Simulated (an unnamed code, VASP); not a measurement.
**BeBi3: VASP beside the unnamed code**

One calculation is typed for both programs; each brings its own data sets. How far apart do they land? The cell is generated by rule, not measured, and may not be a known phase. The cell is taken from a series of runs on this material, whose earlier steps may have relaxed, scaled, displaced or heated it; both programs get it as it stands.

Main program and level: unnamed code; plane waves, with VASP 6.6.1 beside it; PBEsol.

The structure was built from a prototype and need not be the compound's stable phase.

**1. The starting structure**

Symmetry: Pm-3m, No. 221, cubic system. Conventional cell: a = 4.731 Å, b = 4.731 Å, c = 4.731 Å, α = 90.00°, β = 90.00°, γ = 90.00°. Nearest to Be lie 12 Bi at 3.35 Å. Nearest to Bi lie 8 Bi at 3.35 Å and 4 Be at 3.35 Å. Farther neighbours are not listed.

Coordinates:

```
Be Bi
1.0
     4.73102    0.00000    0.00000
     0.00000    4.73102    0.00000
     0.00000    0.00000    4.73102
Be Bi
1 3
Cartesian
  0.0000 0.0000 0.0000
  2.3655 2.3655 0.0000
  2.3655 0.0000 2.3655
  0.0000 2.3655 2.3655
```

**2. VASP: zone-centre phonons, PBEsol**

Second derivatives magnify differences that forces hide, and they need a tight electronic threshold.

Lines of VASP's logs that name or quote its potential files are left out.

The input, INCAR:

```
SYSTEM = BeBi3
PREC = Accurate
ENCUT = 600
EDIFF = 1E-08
NELM = 120
ISMEAR = 1
SIGMA = 0.2
LREAL = .FALSE.
ALGO = Normal
GGA = PS
NBANDS = 29
LORBIT = 11
LWAVE = .FALSE.
LCHARG = .FALSE.
ISIF = 2
IBRION = 8
LASPH = .TRUE.
GGA_COMPAT = .FALSE.
KPAR = 2
```

The input, POSCAR:

```
BeBi3
1.0
    4.7310176949      0.0000000000      0.0000000000
    0.0000000000      4.7310176949      0.0000000000
    0.0000000000      0.0000000000      4.7310176949
Be Bi
1 3
Direct
    0.0000000000      0.0000000000      0.0000000000
    0.5000000000      0.5000000000      0.0000000000
    0.5000000000      0.0000000000      0.5000000000
    0.0000000000      0.5000000000      0.5000000000
```

The input, KPOINTS:

```
Automatic mesh
0
Gamma
10 10 10
0 0 0
```

Potentials, in the order of the species: Be and Bi_d (PBE family, release 64).

Started as:

```sh
mpirun -np 2 vasp_std
```

Numbers of over 12 decimals in the logs are rounded to 6 here.

What it wrote:

```text
[banner, memory and clock lines left out]
running    2 mpi-ranks, on    1 nodes
 distrk:  each k-point on    1 cores,    2 groups
 distr:  one band on    1 cores,    1 groups

 POSCAR found type information on POSCAR BeBi
 POSCAR found :  2 types and       4 ions
|                                                                             |
|               ----> ADVICE to this user running VASP <----                  |
|                                                                             |
|     You enforced a specific xc type in the INCAR file but a different       |
|     [... a line on the potential file left out ...]
|     I HOPE YOU KNOW WHAT YOU ARE DOING!                                     |
|                                                                             |

 LDA part: xc-table for (Slater+PW92), standard interpolation
 POSCAR, INCAR and KPOINTS ok, starting setup
 FFT: planning ... GRIDC
 FFT: planning ... GRID_SOFT
 FFT: planning ... GRID
 WAVECAR not read
 entering main loop
       N       E                     dE             d eps       ncg     rms          rms(c)
DAV:   1     0.539058758721E+03    0.53906E+03   -0.26667E+04  3248   0.214E+03
DAV:   2     0.402251283991E+02   -0.49883E+03   -0.48937E+03  3253   0.551E+02
DAV:   3    -0.122331036935E+02   -0.52458E+02   -0.50505E+02  3849   0.193E+02
DAV:   4    -0.145750416664E+02   -0.23419E+01   -0.23183E+01  3773   0.417E+01
DAV:   5    -0.146974109826E+02   -0.12237E+00   -0.12231E+00  4563   0.874E+00    0.978E-01
DAV:   6    -0.146754969090E+02    0.21914E-01   -0.50927E-02  4019   0.225E+00    0.562E-01
DAV:   7    -0.146683710696E+02    0.71258E-02   -0.28225E-02  3840   0.173E+00    0.151E-01
DAV:   8    -0.146681650042E+02    0.20607E-03   -0.22342E-03  3888   0.542E-01    0.301E-02
DAV:   9    -0.146681685717E+02   -0.35675E-05   -0.14446E-04  4785   0.813E-02    0.971E-03
DAV:  10    -0.146681686131E+02   -0.41376E-07   -0.23300E-05  4039   0.600E-02    0.453E-03
DAV:  11    -0.146681671289E+02    0.14842E-05   -0.17979E-06  4074   0.167E-02    0.136E-03
DAV:  12    -0.146681666844E+02    0.44448E-06   -0.40011E-07  3992   0.632E-03    0.214E-04
DAV:  13    -0.146681666826E+02    0.17790E-08   -0.17194E-08  2696   0.120E-03
   1 F= -.14668167E+02 E0= -.14668623E+02  d E =0.136756E-02
 Linear response reoptimize wavefunctions to high precision
DAV:   1    -0.146681666694E+02    0.13208E-07   -0.31893E-09  2380   0.546E-04
DAV:   2    -0.146681666695E+02   -0.67303E-10   -0.97274E-10  2028   0.306E-04
 Linear response DOF=           3
 Linear response progress:
  Degree of freedom:   1/  3
       N       E                     dE             d eps       ncg     rms          rms(c)
RMM:   1    -0.626070030133E-02   -0.62607E-02   -0.19290E-03 11580   0.239E-01
RMM:   2    -0.585921271011E-02    0.40149E-03   -0.30978E-04 12278   0.595E-02    0.190E-02
RMM:   3    -0.586667898399E-02   -0.74663E-05   -0.27191E-05 11662   0.217E-02    0.115E-02
RMM:   4    -0.587531148448E-02   -0.86325E-05   -0.70590E-06 12727   0.126E-02    0.358E-03
RMM:   5    -0.587178860713E-02    0.35229E-05   -0.95446E-07 13090   0.543E-03    0.546E-04
RMM:   6    -0.586912165338E-02    0.26670E-05   -0.14304E-07 13566   0.189E-03    0.131E-04
RMM:   7    -0.586928054510E-02   -0.15889E-06   -0.17225E-08 13428   0.559E-04    0.939E-05
RMM:   8    -0.586924907306E-02    0.31472E-07   -0.39569E-09 13297   0.203E-04    0.257E-05
RMM:   9    -0.586937282793E-02   -0.12375E-06    0.32006E-09 13493   0.793E-05    0.106E-05
RMM:  10    -0.586937689093E-02   -0.40630E-08    0.13558E-09 13525   0.275E-05    0.120E-06
 first order change of Fermi-energy   0.40786E-04
 force on displaced ion       1 direction 1 :   0.809   0.000   0.000
 Linear response progress:
  Degree of freedom:   2/  3
       N       E                     dE             d eps       ncg     rms          rms(c)
RMM:   1    -0.334443435588E+00   -0.33444E+00    0.22136E-01 16930   0.735E+00
RMM:   2    -0.342293475980E+00   -0.78500E-02   -0.19432E-02 20675   0.960E-01    0.263E-02
RMM:   3    -0.342459041172E+00   -0.16557E-03   -0.16978E-03 22563   0.265E-01    0.148E-02
RMM:   4    -0.342370691152E+00    0.88350E-04   -0.12733E-04 22782   0.763E-02    0.479E-03
RMM:   5    -0.342362998203E+00    0.76929E-05   -0.60366E-05 22284   0.256E-02    0.179E-03
RMM:   6    -0.342359514913E+00    0.34833E-05   -0.15407E-05 23040   0.102E-02    0.702E-04
RMM:   7    -0.342358468049E+00    0.10469E-05   -0.49058E-06 23002   0.342E-03    0.303E-04
RMM:   8    -0.342355984237E+00    0.24838E-05   -0.12112E-07 23120   0.132E-03    0.623E-05
RMM:   9    -0.342355328674E+00    0.65556E-06   -0.27072E-07 22568   0.582E-04    0.271E-05
RMM:  10    -0.342355015743E+00    0.31293E-06    0.13051E-07 23170   0.299E-04    0.874E-06
RMM:  11    -0.342354991773E+00    0.23970E-07    0.22946E-07 24050   0.153E-04    0.767E-06
RMM:  12    -0.342354859598E+00    0.13218E-06    0.18416E-07 21288   0.860E-05    0.123E-06
RMM:  13    -0.342354846103E+00    0.13494E-07    0.10951E-07 23879   0.526E-05    0.131E-06
RMM:  14    -0.342354834596E+00    0.11508E-07    0.61530E-08 24985   0.355E-05    0.112E-06
RMM:  15    -0.342354831222E+00    0.33735E-08    0.33255E-08 23518   0.273E-05    0.132E-06
 first order change of Fermi-energy   0.17180E-04
 force on displaced ion       2 direction 1 :  -0.443   0.000   0.000
 Linear response progress:
  Degree of freedom:   3/  3
       N       E                     dE             d eps       ncg     rms          rms(c)
RMM:   1    -0.336226507656E+00   -0.33623E+00    0.18615E-01 10007   0.717E+00
RMM:   2    -0.342702885183E+00   -0.64764E-02   -0.20967E-02 12138   0.101E+00    0.279E-02
RMM:   3    -0.342953168374E+00   -0.25028E-03   -0.18132E-03 13088   0.273E-01    0.148E-02
RMM:   4    -0.342881365593E+00    0.71803E-04   -0.11608E-04 13179   0.820E-02    0.534E-03
RMM:   5    -0.342874241598E+00    0.71240E-05   -0.21892E-05 12680   0.276E-02    0.181E-03
RMM:   6    -0.342874494393E+00   -0.25280E-06   -0.48485E-06 13542   0.115E-02    0.802E-04
RMM:   7    -0.342875655337E+00   -0.11609E-05   -0.13104E-06 13082   0.387E-03    0.179E-04
RMM:   8    -0.342873230596E+00    0.24247E-05   -0.50823E-07 13237   0.155E-03    0.990E-05
RMM:   9    -0.342872314337E+00    0.91626E-06   -0.17814E-07 13205   0.722E-04    0.225E-05
RMM:  10    -0.342872277022E+00    0.37315E-07   -0.11185E-07 14030   0.366E-04    0.168E-05
RMM:  11    -0.342872387404E+00   -0.11038E-06    0.15714E-07 13700   0.179E-04    0.769E-06
RMM:  12    -0.342872297430E+00    0.89974E-07    0.15941E-07 13566   0.106E-04    0.242E-06
RMM:  13    -0.342872287304E+00    0.10126E-07    0.10129E-07 13736   0.626E-05    0.179E-06
RMM:  14    -0.342872248866E+00    0.38438E-07    0.53756E-08 14476   0.408E-05    0.828E-07
RMM:  15    -0.342872242735E+00    0.61312E-08    0.21038E-08 15007   0.300E-05    0.712E-07
 first order change of Fermi-energy   0.59361E-04
 force on displaced ion       2 direction 3 :  -0.000   0.000  -3.787
 Linear response finished
```

OUTCAR, selected parts (step 2):

```text
ion  position               nearest neighbor table
   1  0.000  0.000  0.000-
   2  0.500  0.500  0.000-   3 3.35   4 3.35   3 3.35   4 3.35   3 3.35   3 3.35   4 3.35   4 3.35

  LATTYP: Found a simple cubic cell.
 ALAT       =     4.7310176949

 Subroutine GETGRP returns: Found 48 space group operations
 (whereof 48 operations were pure point group operations)

The static configuration has the point symmetry O_h .

 Found     56 irreducible k-points:

   k-points           NKPTS =     56   k-points in BZ     NKDIM =     56   number of bands    NBANDS=     29

   dimension x,y,z NGX =    40 NGY =   40 NGZ =   40
   dimension x,y,z NGXF=    80 NGYF=   80 NGZF=   80

   ENCUT  =  600.0 eV  44.10 Ry    6.64 a.u.   9.45  9.45  9.45*2*pi/ulx,y,z

   NELECT =      47.0000    total number of electrons

 k-points in reciprocal lattice and weights: Automatic mesh
   0.00000000  0.00000000  0.00000000       0.001
   0.10000000  0.00000000  0.00000000       0.006
   0.20000000  0.00000000  0.00000000       0.006
   0.30000000  0.00000000  0.00000000       0.006
   0.40000000  0.00000000  0.00000000       0.006
   0.50000000  0.00000000  0.00000000       0.003
   0.10000000  0.10000000  0.00000000       0.012
   0.20000000  0.10000000  0.00000000       0.024
   0.30000000  0.10000000  0.00000000       0.024
[...]
0.50000000  0.50000000  0.40000000       0.006
   0.50000000  0.50000000  0.50000000       0.001

 average (electrostatic) potential at core
       1 -33.9809       2-103.3708       3-103.3708       4-103.3708

  Total        0.0533166      0.0533166      0.0533166      0.0000000      0.0000000      0.0000000
  in kB        0.8066941      0.8066941      0.8066941      0.0000000      0.0000000      0.0000000
  external PRESSURE =       0.8066941 kB  Pullay stress =       0.0000000 kB

  energy-cutoff  :      600.00
  volume of cell :      105.89
      direct lattice vectors                 reciprocal lattice vectors
     4.731017695  0.000000000  0.000000000     0.211371012  0.000000000  0.000000000
     0.000000000  4.731017695  0.000000000     0.000000000  0.211371012  0.000000000
     0.000000000  0.000000000  4.731017695     0.000000000  0.000000000  0.211371012

 POSITION                                       TOTAL-FORCE (eV/Angst)
 -----------------------------------------------------------------------------------
      0.00000      0.00000      0.00000         0.000000      0.000000      0.000000
      2.36551      2.36551      0.00000         0.000000      0.000000      0.000000
      2.36551      0.00000      2.36551         0.000000      0.000000      0.000000
      0.00000      2.36551      2.36551         0.000000      0.000000      0.000000
 -----------------------------------------------------------------------------------
    total drift:                               -0.000000     -0.000000     -0.000000

 Eigenvectors and eigenvalues of the dynamical matrix
 ----------------------------------------------------

   1 f  =    2.639089 THz    16.581884 2PiTHz   88.030527 cm-1    10.914389 meV
             X         Y         Z           dx          dy          dz
      0.000000  0.000000  0.000000    -0.002862   -0.001381    0.028814
      2.365509  2.365509  0.000000     0.040498    0.019541    0.809162
      2.365509  0.000000  2.365509     0.040498   -0.038785   -0.407681
      0.000000  2.365509  2.365509    -0.080379    0.019541   -0.407681

   2 f  =    2.639089 THz    16.581884 2PiTHz   88.030527 cm-1    10.914389 meV
             X         Y         Z           dx          dy          dz
      0.000000  0.000000  0.000000     0.025758    0.012915    0.003178
      2.365509  2.365509  0.000000    -0.364440   -0.182723    0.089237
      2.365509  0.000000  2.365509    -0.364440    0.362667   -0.044960
      0.000000  2.365509  2.365509     0.723337   -0.182723   -0.044960

   3 f  =    2.639089 THz    16.581884 2PiTHz   88.030527 cm-1    10.914389 meV
             X         Y         Z           dx          dy          dz
      0.000000  0.000000  0.000000     0.012988   -0.025916    0.000048
      2.365509  2.365509  0.000000    -0.183764    0.366683    0.001347
      2.365509  0.000000  2.365509    -0.183764   -0.727788   -0.000679
      0.000000  2.365509  2.365509     0.364733    0.366683   -0.000679

   4 f  =    0.007427 THz     0.046667 2PiTHz    0.247749 cm-1     0.030717 meV
             X         Y         Z           dx          dy          dz
      0.000000  0.000000  0.000000    -0.045873    0.095143    0.051448
      2.365509  2.365509  0.000000    -0.223838    0.464249    0.251132
      2.365509  0.000000  2.365509    -0.223838    0.464419    0.251040
      0.000000  2.365509  2.365509    -0.223920    0.464249    0.251040

   5 f  =    0.007427 THz     0.046667 2PiTHz    0.247749 cm-1     0.030717 meV
             X         Y         Z           dx          dy          dz
      0.000000  0.000000  0.000000    -0.025037    0.045025   -0.105590
      2.365509  2.365509  0.000000    -0.122169    0.219702   -0.515414
      2.365509  0.000000  2.365509    -0.122169    0.219782   -0.515226
      0.000000  2.365509  2.365509    -0.122213    0.219702   -0.515226

   6 f  =    0.007427 THz     0.046667 2PiTHz    0.247749 cm-1     0.030717 meV
             X         Y         Z           dx          dy          dz
      0.000000  0.000000  0.000000    -0.105224   -0.052191    0.002695
      2.365509  2.365509  0.000000    -0.513443   -0.254668    0.013155
      2.365509  0.000000  2.365509    -0.513443   -0.254761    0.013151
      0.000000  2.365509  2.365509    -0.513630   -0.254668    0.013151

   7 f/i=    1.080977 THz     6.791982 2PiTHz   36.057528 cm-1     4.470562 meV
             X         Y         Z           dx          dy          dz
      0.000000  0.000000  0.000000     0.000000   -0.000000   -0.000000
      2.365509  2.365509  0.000000     0.034795   -0.705881   -0.000000
      2.365509  0.000000  2.365509    -0.034795   -0.000000   -0.022834
      0.000000  2.365509  2.365509     0.000000    0.705881    0.022834

   8 f/i=    1.080977 THz     6.791982 2PiTHz   36.057528 cm-1     4.470562 meV
             X         Y         Z           dx          dy          dz
      0.000000  0.000000  0.000000     0.000000   -0.000000   -0.000000
      2.365509  2.365509  0.000000    -0.003284    0.022700   -0.000000
      2.365509  0.000000  2.365509     0.003284   -0.000000   -0.706735
      0.000000  2.365509  2.365509     0.000000   -0.022700    0.706735

   9 f/i=    1.080977 THz     6.791982 2PiTHz   36.057528 cm-1     4.470562 meV
             X         Y         Z           dx          dy          dz
      0.000000  0.000000  0.000000     0.000000    0.000000   -0.000000
      2.365509  2.365509  0.000000    -0.706243   -0.034883   -0.000000
      2.365509  0.000000  2.365509     0.706243    0.000000    0.002162
      0.000000  2.365509  2.365509     0.000000    0.034883   -0.002162

  10 f/i=    4.718403 THz    29.646602 2PiTHz  157.388993 cm-1    19.513739 meV
             X         Y         Z           dx          dy          dz
      0.000000  0.000000  0.000000    -0.882099    0.455256    0.000000
      2.365509  2.365509  0.000000     0.049652   -0.025625   -0.000000
      2.365509  0.000000  2.365509     0.049652   -0.042033   -0.000000
      0.000000  2.365509  2.365509     0.081443   -0.025625   -0.000000

  11 f/i=    4.718403 THz    29.646602 2PiTHz  157.388993 cm-1    19.513739 meV
             X         Y         Z           dx          dy          dz
      0.000000  0.000000  0.000000    -0.000000    0.000000   -0.992651
      2.365509  2.365509  0.000000    -0.000000    0.000000    0.091651
      2.365509  0.000000  2.365509    -0.000000   -0.000000    0.055874
      0.000000  2.365509  2.365509    -0.000000    0.000000    0.055874

  12 f/i=    4.718403 THz    29.646602 2PiTHz  157.388993 cm-1    19.513739 meV
             X         Y         Z           dx          dy          dz
      0.000000  0.000000  0.000000    -0.455256   -0.882099    0.000000
      2.365509  2.365509  0.000000     0.025625    0.049652    0.000000
      2.365509  0.000000  2.365509     0.025625    0.081443   -0.000000
      0.000000  2.365509  2.365509     0.042033    0.049652   -0.000000

 ELASTIC MODULI CONTR FROM IONIC RELAXATION (kBar)
 Direction    XX          YY          ZZ          XY          YZ          ZX
 --------------------------------------------------------------------------------
 XX           0.0000      0.0000      0.0000      0.0000      0.0000      0.0000
 YY           0.0000      0.0000      0.0000      0.0000      0.0000      0.0000
 ZZ           0.0000      0.0000      0.0000      0.0000      0.0000      0.0000
 XY           0.0000      0.0000      0.0000      0.0000      0.0000      0.0000
 YZ           0.0000      0.0000      0.0000      0.0000      0.0000      0.0000
 ZX           0.0000      0.0000      0.0000      0.0000      0.0000      0.0000
 --------------------------------------------------------------------------------
```

[end of part 1 of 2]

[Lines on the potential files, build, host, timing and source positions are cut from VASP's logs without a mark.]

[Logs are printed without paths, hosts, clocks, repeated set-up lines and the standing remarks that a program may print on its own settings, such as how far it seeks lower states.]

[Hosts, paths, dates, database ids (printed as entryN), source tags and the programs' standing remarks are cut or masked in the printed files.]

[VASP runs that did not converge can be left out without a line of their own.]
